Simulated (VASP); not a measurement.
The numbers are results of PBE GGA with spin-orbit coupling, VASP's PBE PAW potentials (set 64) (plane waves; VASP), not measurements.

The input files of a VASP run:

**POSCAR**
```
KI
1
    0.0000000000     3.5566050000     3.5566050000
    3.5566050000     0.0000000000     3.5566050000
    3.5566050000     3.5566050000     0.0000000000
K I
1 1
Direct
  0.0000000000   0.0000000000   0.0000000000
  0.5000000000   0.5000000000   0.5000000000
```

KPOINTS:
```
Automatic mesh
0
Gamma
7 7 7
0 0 0
```

**INCAR**
```
! general
SYSTEM       =KI
PREC         =Accurate
ENCUT        =300   ! plane-wave cut-off (eV)
LREAL        =.FALSE.   ! projection in real space or not
LASPH        =.TRUE.

! electronic loop
EDIFF        =1E-6
NELM         =100
ALGO         =Normal   ! blocked Davidson
LMAXMIX      =4

! smearing
ISMEAR       =-1   ! Fermi-Dirac
SIGMA        =0.05   ! width (eV)

! functional
GGA          =PE   ! PBE
GGA_COMPAT   =.FALSE.

! spin
MAGMOM       =6*0.0
LSORBIT      =.TRUE.
LNONCOLLINEAR=.TRUE.

! ions
ISIF         =2

! output
LWAVE        =.FALSE.
LCHARG       =.FALSE.
LORBIT       =11   ! lm-projected
```

POTCAR, in this order: K_sv I (PBE.64 set). Program: vasp_ncl.

**Question.** Predict the energy per atom (σ→0), band gap (on the k-mesh).

**Answer.** 
```json
{
  "energy per atom (σ→0)": "-274.4 kJ/mol of atoms",
  "band gap (on the k-mesh)": "3.60 eV"
}
```

### OSZICAR
```
...
DAV:   9    -0.568731698289E+01   -0.19294E-02   -0.62106E-03  1104   0.498E-01    0.124E-01
DAV:  10    -0.568744732680E+01   -0.13034E-03   -0.28567E-04  1416   0.118E-01    0.542E-02
DAV:  11    -0.568771422798E+01   -0.26690E-03   -0.25857E-04  1096   0.100E-01    0.404E-02
DAV:  12    -0.568773427072E+01   -0.20043E-04   -0.17548E-05  1248   0.288E-02    0.975E-03
DAV:  13    -0.568773714038E+01   -0.28697E-05   -0.18384E-06  1048   0.878E-03    0.537E-03
DAV:  14    -0.568773820898E+01   -0.10686E-05   -0.17098E-06   968   0.788E-03    0.135E-03
DAV:  15    -0.568773825565E+01   -0.46670E-07   -0.25900E-08   904   0.134E-03
   1 F= -.56877383E+01 E0= -.56877383E+01  d E =-.974786E-10  mag=    -0.0000    -0.0000    -0.0000
```

The structure comes from a computed database's KI entry; how it stands against other phases isn't given here. The cell was not relaxed at this level. The run is one of a series of settings (GGA_COMPAT = .FALSE., LNONCOLLINEAR = .TRUE., LSORBIT = .TRUE., MAGMOM = 0.0 0.0 0.0 0.0 0.0 0.0, program vasp_ncl against the base run), some of them coarse on purpose.
